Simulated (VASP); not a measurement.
A 63-atom supercell of MgO (rock salt) holds Li on the Mg site with a neighbouring O vacancy in charge state -1. It is relaxed twice, with the total moment held at 0 and at 2 μB. Computed with PBE GGA, VASP's PBE PAW potentials (set 64) (plane waves; VASP). Settings: PREC = Normal, LREAL = Auto, ISYM = 0, NELECT = 250.0, EDIFF = 1E-5, 400 eV cut-off, 1×1×1 Γ-centred mesh, Gaussian smearing of 0.050 eV, potentials Mg O Li.

The cell is charged, with a uniform compensating background. The supercell is sampled at Γ alone, which is coarse: total energies, pressure and levels can be off, energies of defects by several tenths of an eV.

Question: Which spin state lies lower, and by how much?

Answer: The state with 0 μB lies lower, by 2.22 eV.

The cell is a supercell with a defect, built from MgO (rock salt).
